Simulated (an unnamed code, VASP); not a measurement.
# Cross-check of GaP between VASP and the unnamed code

One calculation is typed for both programs; each brings its own data sets. How far apart do they land? Of the first pair: The structure shown is the end of the unnamed-code relaxation below.

Main program and level: unnamed code; plane waves, with VASP 6.6.1 beside it; LDA.

## (1) The starting structure

The cell holds 2 atoms: 1 Ga and 1 P. Cell: a = 3.827 Å, b = 3.827 Å, c = 24.600 Å, α = 90.0°, β = 90.0°, γ = 120.0°. Vacuum lies along c.

## (2) the unnamed code: relaxation, LDA

The unnamed code runs on its PAW soft_1 files.

This run makes the geometry at which the two programs are then compared.

Contents of input.yaml:

```yaml
crystal:
  lattice:
    - [3.8271330112, 0.0, 0.0]
    - [-1.9135665056, 3.3143944114, 0.0]
    - [0.0, 0.0, 24.6]
  atoms:
    - { symbol: Ga, position: [0.3333333333, 0.6666666667, 0.4134216414] }
    - { symbol: P, position: [0.6666666667, 0.3333333333, 0.3995864887] }
  periodic: [true, true, false]
kpoints:
  mp_grid: { grid: [9, 9, 1] }
hamiltonian:
  xc: lda
  pseudopotentials: { kind: paw, paw: { folder: soft_1 }, xc_functional: pbe }
scf:
  occupations: { method: fixed }
output:
  forces: true
  stress: true
  eigenvalues: true
relax:
  adjacent_minimum: "off"
  f_tol: 0.001
  max_steps: 60
  cell: { stress_2d_tol: 0.002 }
```

The run is started by

```console
$ dft run input.yaml --threads 4 --pin off --max-ram 16384MiB --backend cpu --events-out ev --progress --plain --runs-dir out
```

Numbers of over 12 decimals in the logs are rounded to 6 here.

What it wrote:

```text
Engine: dft, aarch64-unknown-linux-gnu
Pseudopotentials: kind: paw
Pseudopotential: Ga, paw, valence charge 13, recommended cutoff 420 eV (normal), soft_1/Ga.paw
Pseudopotential: P, paw, valence charge 5, recommended cutoff 420 eV (normal), soft_1/P.paw
Functional definition: SPW92
  exchange = slater_x
  correlation = pw_c
Crystal: 2 atoms, lattice volume = 312.042 Å³
Basis set: ecut = 420 eV, 6143 PW (Γ)
Bands: 13, of which v1, the nominal top of the filled ones, is band 9 counted from 1 (8 counted from 0)
Symmetry: 6 space group operations
Space group: P3m1 (ITA 156), of the structure as read, at distance tolerance 6.8e-5 Å
k-points: 12 of 81 (time reversal used)
Non-local potential: Ga, projectors of the file, l = 0: 2, l = 1: 2, l = 2: 3, l = 3: 1
Non-local potential: P, projectors of the file, l = 0: 2, l = 1: 2, l = 2: 1
PAW form: soft (Blöchl's): semilocal exchange-correlation on the pseudo side does not see the compensation charge
PAW frozen core: Ga, regenerated for the run's functional, and the local potential with it (the file was generated under x = pbe(κ = 0.804, μ = 0.219515), c = pbe(β = 0.066725))
PAW frozen core: P, regenerated for the run's functional, and the local potential with it (the file was generated under x = pbe(κ = 0.804, μ = 0.219515), c = pbe(β = 0.066725))
PAW one-centre angular grid: Ga, 590 points (default); XC on 64 Gauss nodes
PAW one-centre angular grid: P, 110 points (default); XC on 64 Gauss nodes
Initial density: superposition of atomic densities (neutral atoms: chi_scale 0, normalization atom)
Initial wavefunctions: pseudopotential atomic-orbital guess
Functional: x = slater, c = lda
SCF iter   1: F=—  HF=-4433.126335 eV  |F-HF|=—  |Δ(HF+E_count)|=         —  Δρ=1.77e-2  dr2=1.60e0  ethr=3.10e-3  ⟨swp⟩=7.6  Hψ=1068  notcnv=0  defer=20
preconditioner: auto → none  [insulator: Δε(μ)=2.055 eV  Ē_g=14.686 eV  n_scr=12 (ndim 8)  ℏωp=8.9 eV  f_vac=0.780  ε∞_Penn≈1.4]
SCF iter   2: F=—  HF=-4432.756119 eV  |F-HF|=—  |Δ(HF+E_count)|=   3.70e-1  Δρ=9.21e-3  dr2=5.84e-1  ethr=3.10e-3  ⟨swp⟩=4.6  Hψ=502  notcnv=0  defer=22
SCF iter   3: F=—  HF=-4432.670894 eV  |F-HF|=—  |Δ(HF+E_count)|=   8.52e-2  Δρ=4.86e-3  dr2=1.86e-1  ethr=3.10e-3  ⟨swp⟩=4.5  Hψ=415  notcnv=0  defer=24
SCF iter   4: F=—  HF=-4432.636606 eV  |F-HF|=—  |Δ(HF+E_count)|=   3.43e-2  Δρ=2.36e-3  dr2=1.61e-2  ethr=1.03e-3  ⟨swp⟩=3.3  Hψ=321  notcnv=0  defer=24
SCF iter   5: F=—  HF=-4432.633299 eV  |F-HF|=—  |Δ(HF+E_count)|=   3.31e-3  Δρ=8.63e-4  dr2=1.32e-3  ethr=8.97e-5  ⟨swp⟩=3.3  Hψ=332  notcnv=0  defer=24
SCF iter   6: F=—  HF=-4432.633284 eV  |F-HF|=—  |Δ(HF+E_count)|=   1.48e-5  Δρ=1.95e-4  dr2=4.06e-5  ethr=7.35e-6  ⟨swp⟩=3.7  Hψ=342  notcnv=0  defer=24
SCF iter   7: F=—  HF=-4432.633300 eV  |F-HF|=—  |Δ(HF+E_count)|=   1.66e-5  Δρ=2.97e-5  dr2=8.05e-6  ethr=2.25e-7  ⟨swp⟩=3.0  Hψ=308  notcnv=0  defer=24
SCF iter   8: F=—  HF=-4432.633299 eV  |F-HF|=—  |Δ(HF+E_count)|=   1.72e-6  Δρ=4.62e-6  dr2=1.41e-7  ethr=4.47e-8  ⟨swp⟩=2.1  Hψ=188  notcnv=0  defer=24
iter 9 did not close the SCF: its close was put off until two iterations running show no level that it waits for move by more than its bar (scf_convergence_deferred on its scf_iter line)
SCF iter   9: F=-4432.633299 eV  HF=-4432.633299 eV  |F-HF|=5.46e-9  |Δ(HF+E_count)|=   1.08e-8  Δρ=8.85e-7  dr2=5.71e-9  ethr=5.56e-10  ⟨swp⟩=17.7  Hψ=1355  notcnv=0
SCF iter  10: F=-4432.633299 eV  HF=-4432.633299 eV  |F-HF|=3.79e-10  |Δ(HF+E_count)|=   1.29e-9  Δρ=2.55e-7  dr2=4.12e-10  ethr=3.17e-11  ⟨swp⟩=2.7  Hψ=517  notcnv=0
SCF 1 converged in 10 iterations: F = -4432.633299 eV  dr2 = 4.12e-10
  greatest PAW one-centre occupation: 0.995 electrons in one spin orbital (limit 2), on the Ga atom at site 0 (counted from 0), in its partial waves of l = 2
relax step   1: F+E_penalty+E_count = -4432.63329873 eV  Δ(F+E_penalty+E_count) = +0.000e0 eV  max|allowed force component| = 1.331e-3 eV/Å  Δτ_max = 0.0000 Å  P = -0.009 N/m  Ω = 312.042 Å³  fix = [c, alpha, beta]  reactions: c -0.000 N/m  (10 SCF iters, dr2 threshold 1.00e-7 eV, accepted)
[...]
relax step   2: F+E_penalty+E_count = -4432.63330054 eV  Δ(F+E_penalty+E_count) = -1.810e-6 eV  max|allowed force component| = 1.171e-3 eV/Å  Δτ_max = 0.0002 Å  P = -0.003 N/m  Ω = 312.002 Å³  energy of the carried Pulay correction = +6.205e-7 eV  fix = [c, alpha, beta]  reactions: c -0.000 N/m  (5 SCF iters, dr2 threshold 1.88e-10 eV, accepted)
[...]
relax step   3: F+E_penalty+E_count = -4432.63330227 eV  Δ(F+E_penalty+E_count) = -1.727e-6 eV  max|allowed force component| = 3.416e-4 eV/Å  Δτ_max = 0.0006 Å  P = +0.002 N/m  Ω = 311.953 Å³  energy of the carried Pulay correction = +1.381e-6 eV  fix = [c, alpha, beta]  reactions: c +0.000 N/m  (6 SCF iters, dr2 threshold 8.57e-11 eV, accepted)
[...]
relax step   4: F+E_penalty+E_count = -4432.63330084 eV  Δ(F+E_penalty+E_count) = +1.424e-6 eV  max|allowed force component| = 3.436e-4 eV/Å  Δτ_max = 0.0000 Å  P = +0.001 N/m  Ω = 311.953 Å³  fix = [c, alpha, beta]  reactions: c +0.000 N/m  stress off target by 1.49e-3 N/m on what of the cell is left free  SCF on the basis re-selected at this cell (its energy is not comparable with the rows above)  (9 SCF iters)
basis re-selected at this cell: Δ(F+E_penalty+E_count) = +1.424e-6 eV, ΔP = -0.000 N/m vs the last step (what re-selecting the basis moved, of the pressure what is left beyond the Pulay correction that the steps carried, after the strain that the cell walked since its last selection, with what the two solves' SCF thresholds leave and, on support functions, any second-order correction that the steps lacked; it is no m [...]
SCF converged after 9 iterations
Free energy (F): -4432.633301 eV
Harris-Foulkes:  -4432.633301 eV  (|F-HF|=1.82e-12)
Internal energy: -4432.633301 eV  (E = F + TS)
E sigma→0 (E₀):  -4432.633301 eV
Fermi energy:    -5.547540 eV
--- Per-component energies (eV) ---
  E_band       = -282.170028
  E_kinetic    = 180.235865
  E_local      = -14427.022072  (includes V_loc(G=0)·N_el)
  E_nonlocal   = -58.244729
  E_hartree    = 7277.684359
  E_xc         = -134.524800
  E_vxc        = -116.668657  (∫ρ·V_xc dr)
  E_paw        = -2443.437537  (= ΣΔE_a)
  E_vpaw       = -415.838936  (= ΣTr[D̂ρ^β])
  E_aug_tail   = -0.000217  (compensation charges beyond the density's cutoff)
  E_ewald      = 5170.829998
  E_core_change = 1.845833  (= ΣΔE_core)
  E_smearing   = -0.000000  (= −TS)
  E_closure    = -0.000000  (closes the sum)
  Σ components = -4432.633301   (vs F -4432.633301, Δ=0.00e0)
--- Forces (eV/Å), atoms counted from 1 ---
  atom   1  Ga     0.00000000    -0.00000000     0.00022819
  atom   2  P      0.00000000    -0.00000000    -0.00045893
  max |Σ_I F_I| component: 2.31e-4 eV/Å
--- 2D stress c σ (N/m, compression-positive) ---
        0.001491       0.000000       0.000000
        0.000000       0.001491       0.000000
        0.000000       0.000000       0.000000
  P = ½ c Tr σ = 0.0015 N/m
--- Band table (eV; the first three rows and the last of 12) ---
  k-point 0: bands = [... 5 lower, -16.8263, -7.9794, -6.0340, -6.0340, -3.7085, -1.6577, -0.7369, -0.7369]
  k-point 1: bands = [... 5 lower, -16.6947, -7.9070, -7.1231, -6.2915, -2.8808, -1.5260 (-1.5260°), -0.7492, -0.2059]
  k-point 2: bands = [... 5 lower, -16.3069, -9.0714, -7.3312, -6.8203, -2.6715, -1.5104 (-1.5104°), -0.0693, 0.3870]
  k-point 11: bands = [... 5 lower, -14.5978, -12.0008, -9.4297, -5.5475, -3.4162, 0.1224, 0.7389, 2.0589]
  ° read free of the cell's end (the report's vacuum.weakly_bound_levels)
--- Relaxed structure (3 steps of the walk, 3 accepted, 1 SCFs on fresh bases) ---
  F+E_penalty+E_count = -4432.63330084 eV   max|allowed force component| = 3.436e-4 eV/Å   (the final SCF, on the basis selected at the relaxed cell)
  cell:  # Å, volume = 311.9526 Å³
    - [3.826585, 0, 0]
    - [-1.913293, 3.313920, 0]
    - [0, 0, 24.6]
  atoms:
    - { symbol: Ga, position: [0.333333, 0.666667, 0.413453] }
    - { symbol: P, position: [0.666667, 0.333333, 0.399555] }
```

Elapsed: 6 s, on 4 threads of Arm Neoverse V2, shared host; peak memory 0.5 GiB.

The column dr2 measures how far the density is from self-consistency, as an energy; F and HF (Harris–Foulkes) agree once it is small.

## (3) VASP: single point, LDA, relaxed cell, pair 1

The same cell, functional (in two slightly different forms) and mesh now go to VASP, with its own data sets.

Lines of VASP's logs that name or quote its potential files are left out.

Contents of INCAR:

```
SYSTEM = GaP
PREC = Accurate
ENCUT = 400
EDIFF = 1E-06
NELM = 120
ISMEAR = 0
SIGMA = 0.01
LREAL = .FALSE.
ALGO = Normal
GGA = CA
NBANDS = 15
LORBIT = 11
LWAVE = .FALSE.
LCHARG = .FALSE.
ISIF = 2
LDIPOL = .TRUE.
IDIPOL = 3
DIPOL = 0.5 0.5 0.407
LVHAR = .TRUE.
LASPH = .TRUE.
GGA_COMPAT = .FALSE.
EFERMI = MIDGAP
NELMDL = -8
KPAR = 2
```

Contents of POSCAR:

```
GaP
1.0
    3.8265854245      0.0000000000      0.0000000000
   -1.9132927123      3.3139201874      0.0000000000
    0.0000000000      0.0000000000     24.6000000000
Ga P
1 1
Direct
    0.3333333333      0.6666666667      0.4134533489
    0.6666666667      0.3333333333      0.3995547812
```

Contents of KPOINTS:

```
Automatic mesh
0
Gamma
9 9 1
0 0 0
```

PAW data sets: Ga_d and P (LDA family, release 64).

The run is started by

```console
$ mpirun -np 2 vasp_std
```

What it wrote:

```text
[banner, memory and clock lines left out]
running    2 mpi-ranks, on    1 nodes
 distrk:  each k-point on    1 cores,    2 groups
 distr:  one band on    1 cores,    1 groups

 POSCAR found type information on POSCAR GaP
 POSCAR found :  2 types and       2 ions
 LDA part: xc-table for (Slater(with rela. corr.)+CA(PZ))
 , standard interpolation
 POSCAR, INCAR and KPOINTS ok, starting setup
 FFT: planning ... GRIDC
 FFT: planning ... GRID_SOFT
 FFT: planning ... GRID
 WAVECAR not read
 entering main loop
       N       E                     dE             d eps       ncg     rms          rms(c)
DAV:   1     0.713632516101E+02    0.71363E+02   -0.66602E+03   448   0.732E+02
DAV:   2    -0.278694191776E+01   -0.74150E+02   -0.72322E+02   445   0.169E+02
DAV:   3    -0.958162604201E+01   -0.67947E+01   -0.67555E+01   473   0.535E+01
DAV:   4    -0.986316401912E+01   -0.28154E+00   -0.28094E+00   523   0.121E+01
DAV:   5    -0.986788844400E+01   -0.47244E-02   -0.47221E-02   489   0.137E+00
DAV:   6    -0.986802032689E+01   -0.13188E-03   -0.13188E-03   516   0.281E-01
DAV:   7    -0.986802292489E+01   -0.25980E-05   -0.25980E-05   496   0.343E-02
DAV:   8    -0.986802297435E+01   -0.49462E-07   -0.49464E-07   406   0.653E-03    0.461E+00
DAV:   9    -0.938881357256E+01    0.47921E+00   -0.92232E-01   505   0.138E+01    0.300E+00
DAV:  10    -0.932186532716E+01    0.66948E-01   -0.34314E-01   500   0.357E+00    0.921E-01
DAV:  11    -0.931409619688E+01    0.77691E-02   -0.36841E-02   472   0.226E+00    0.391E-01
DAV:  12    -0.931263245427E+01    0.14637E-02   -0.55765E-03   525   0.713E-01    0.171E-01
DAV:  13    -0.931265418692E+01   -0.21733E-04   -0.70848E-04   587   0.270E-01    0.819E-02
DAV:  14    -0.931263454745E+01    0.19639E-04   -0.84168E-04   452   0.212E-01    0.541E-02
DAV:  15    -0.931272957905E+01   -0.95032E-04   -0.63132E-05   501   0.782E-02    0.431E-02
DAV:  16    -0.931342481542E+01   -0.69524E-03   -0.48963E-04   416   0.826E-02    0.176E-02
DAV:  17    -0.931354865716E+01   -0.12384E-03   -0.34567E-05   472   0.482E-02    0.240E-02
DAV:  18    -0.931384321992E+01   -0.29456E-03   -0.40633E-05   402   0.239E-02    0.725E-03
DAV:  19    -0.931389306642E+01   -0.49847E-04   -0.38232E-06   366   0.155E-02    0.667E-03
DAV:  20    -0.931402919052E+01   -0.13612E-03   -0.12056E-05   374   0.136E-02    0.628E-03
DAV:  21    -0.931407609135E+01   -0.46901E-04   -0.31580E-06   366   0.763E-03    0.240E-03
DAV:  22    -0.931408748962E+01   -0.11398E-04   -0.57889E-07   355   0.561E-03    0.727E-04
DAV:  23    -0.931410032672E+01   -0.12837E-04   -0.73971E-07   359   0.327E-03    0.129E-03
DAV:  24    -0.931410127107E+01   -0.94435E-06   -0.26000E-08   355   0.115E-03
   1 F= -.93141013E+01 E0= -.93141013E+01  d E =0.000000E+00
```

Hardware: 2 MPI ranks of Intel Xeon at 2.60GHz (Ice Lake), shared host.

Parts of OUTCAR (step 3):

```text
ion  position               nearest neighbor table
   1  0.333  0.667  0.413-   2 2.24   2 2.24   2 2.24
   2  0.667  0.333  0.400-   1 2.24   1 2.24   1 2.24

  LATTYP: Found a hexagonal cell.
 ALAT       =     3.8265854245
 C/A-ratio  =     6.4287079135

 Subroutine GETGRP returns: Found  6 space group operations
 (whereof  6 operations were pure point group operations)

The static configuration has the point symmetry C_3v.

 Found     12 irreducible k-points:

   k-points           NKPTS =     12   k-points in BZ     NKDIM =     12   number of bands    NBANDS=     15

   dimension x,y,z NGX =    28 NGY =   28 NGZ =  160
   dimension x,y,z NGXF=    56 NGYF=   56 NGZF=  320

   ENCUT  =  400.0 eV  29.40 Ry    5.42 a.u.   6.24  6.24 40.12*2*pi/ulx,y,z

   NELECT =      18.0000    total number of electrons

 k-points in reciprocal lattice and weights: Automatic mesh
   0.00000000  0.00000000  0.00000000       0.012
   0.11111111  0.00000000  0.00000000       0.074
   0.22222222 -0.00000000  0.00000000       0.074
   0.33333333  0.00000000  0.00000000       0.074
   0.44444444 -0.00000000  0.00000000       0.074
   0.11111111  0.11111111  0.00000000       0.074
   0.22222222  0.11111111  0.00000000       0.148
   0.33333333  0.11111111  0.00000000       0.148
   0.44444444  0.11111111  0.00000000       0.074
   0.22222222  0.22222222  0.00000000       0.074
   0.33333333  0.22222222  0.00000000       0.148
   0.33333333  0.33333333  0.00000000       0.025

 dipolmoment           0.000000      0.000000     -0.045418 electrons x Angstroem

 average (electrostatic) potential at core
       1 -75.2864       2 -92.9732

 E-fermi :  -3.3639

 k-point     1 :       0.0000    0.0000    0.0000
  band No.  band energies     occupation
    ...
      5     -18.8328      2.00000
      6     -15.5627      2.00000
      7      -6.7307      2.00000
      8      -4.7748      2.00000
      9      -4.7748      2.00000
     10      -2.4272      0.00000
     11      -0.3993      0.00000
     12       0.5276      0.00000
     13       0.5276      0.00000
     14       0.9906      0.00000
    ...

 k-point     2 :       0.1111    0.0000    0.0000
  band No.  band energies     occupation
    ...
      5     -18.8323      2.00000
      6     -15.4307      2.00000
      7      -6.6566      2.00000
      8      -5.8613      2.00000
      9      -5.0324      2.00000
     10      -1.6063      0.00000
     11      -0.2672      0.00000
     12       0.5158      0.00000
     13       1.0609      0.00000
     14       1.1611      0.00000
    ...

 k-point     3 :       0.2222   -0.0000    0.0000
  band No.  band energies     occupation
    ...
      5     -18.8301      2.00000
      6     -15.0421      2.00000
      7      -7.8068      2.00000
      8      -6.0824      2.00000
      9      -5.5608      2.00000
     10      -1.4043      0.00000
     11      -0.2558      0.00000
     12       1.1895      0.00000
     13       1.6189      0.00000
     14       1.8788      0.00000
    ...

  Total       -0.0237547     -0.0237547     -0.0554729      0.0000000      0.0000000      0.0000000
  in kB       -0.1220033     -0.1220033     -0.2849068      0.0000000      0.0000000      0.0000000
  external PRESSURE =      -0.1763045 kB  Pullay stress =       0.0000000 kB

  energy-cutoff  :      400.00
  volume of cell :      311.95
      direct lattice vectors                 reciprocal lattice vectors
     3.826585425  0.000000000  0.000000000     0.261329590  0.150878709  0.000000000
    -1.913292712  3.313920187  0.000000000     0.000000000  0.301757418  0.000000000
     0.000000000  0.000000000 24.600000000     0.000000000  0.000000000  0.040650407

 POSITION                                       TOTAL-FORCE (eV/Angst)
 -----------------------------------------------------------------------------------
     -0.00000      2.20928     10.17095        -0.000000      0.000000      0.001722
      1.91329      1.10464      9.82905         0.000000      0.000000     -0.001722
 -----------------------------------------------------------------------------------
    total drift:                               -0.000000     -0.000000     -0.001574

  FREE ENERGIE OF THE ION-ELECTRON SYSTEM (eV)
  ---------------------------------------------------
  free  energy   TOTEN  =        -9.3141012711 eV

  energy  without entropy=       -9.3141012711  energy(sigma->0) =       -9.31410127

 vacuum level on the upper side and lower side of the slab         0.933         1.582

 total charge
# of ion       s       p       d       tot
------------------------------------------
    1        0.919   0.860  10.004  11.782
    2        1.027   1.530   0.000   2.557
--------------------------------------------------
tot          1.946   2.389  10.004  14.339

[... 3 further parts left out ...]
```

The run ends at a pressure of -0.02 GPa, with forces up to 0.0017 eV/Å.

## (4) Side by side

Known differences besides the potentials themselves: the two LDA forms differ slightly; fixed occupations in the unnamed code, narrow Gaussian smearing in VASP; the unnamed code cuts the interaction across the vacuum, VASP repeats the sheet with a dipole correction (LDIPOL); the cutoff is 420 eV in the unnamed code and 400 eV in VASP; VASP's log shows a relativistic correction to its local exchange, the unnamed code's none. Total energies have different zeros and are not compared.

Both answers:

```csv
quantity,unnamed code,VASP,difference
gap on the k mesh (eV),1.839,1.873,-0.034
```

A gap on the mesh is an upper bound, since the band edges may lie between its points. Where the cell holds vacuum, a pressure given here is an average over it and none of the material.

## (5) the unnamed code: relaxation, LDA

The two programs are compared at the cell with which this relaxation starts, whose forces are those of its first step.

The structure compared here is the start of the unnamed-code relaxation; VASP solves that cell, so the two are compared at the walk's first step.

input.yaml, the sections that differ from step 2:

```yaml
crystal:
  lattice:
    - [3.9, 0.0, 0.0]
    - [-1.95, 3.3775, 0.0]
    - [0.0, 0.0, 20.0]
  atoms:
    - { symbol: Ga, position: [0.333333, 0.666667, 0.51] }
    - { symbol: P, position: [0.666667, 0.333333, 0.49] }
  periodic: [true, true, false]
scf:
  occupations: { method: gaussian, width: 0.02 }
output:
  forces: true
  stress: true
  eigenvalues: true
  write_density: true
  write_potential: true
  elf: true
  volumetric_format: npy
relax:
  adjacent_minimum: "off"
  f_tol: 0.005
  max_steps: 80
  cell: { stress_2d_tol: 0.02 }
# kpoints, hamiltonian: as in step 2
```

The run is started by

```console
$ dft run input.yaml --threads 4 --pin off --max-ram 16384MiB --backend cpu --events-out ev --progress --plain --runs-dir out
```

What it wrote:

```text
[...]
--- Band table (eV; the first three rows and the last of 12) ---
[...]
° read free of the cell's end (the report's vacuum.weakly_bound_levels)
--- Relaxed structure (5 steps of the walk, 5 accepted, 1 SCFs on fresh bases) ---
[...]
cell:  # Å, volume = 312.0419 Å³
    - [3.827133, 0, 0]
    - [-1.913567, 3.314394, 0]
    - [0, 0, 24.6]
  atoms:
    - { symbol: Ga, position: [0.333333, 0.666667, 0.413422] }
    - { symbol: P, position: [0.666667, 0.333333, 0.399586] }
[key lines of the parts left out:]
SCF converged after 7 iterations
Free energy (F): -4432.633299 eV
Fermi energy:    -4.630634 eV
P = ½ c Tr σ = -0.0090 N/m
```

Elapsed: 9.4 s, on 4 threads of Arm Neoverse V2, shared host; peak memory 0.52 GiB.

(Continued in part 2 of 2.)

[Lines on the potential files, build, host, timing and source positions are cut from VASP's logs without a mark.]

[Logs are printed without paths, hosts, clocks, repeated set-up lines and the standing remarks that a program may print on its own settings, such as how far it seeks lower states.]

[Hosts, paths, dates, database ids (printed as entryN), source tags and the programs' standing remarks are cut or masked in the printed files.]

[VASP runs that did not converge can be left out without a line of their own.]
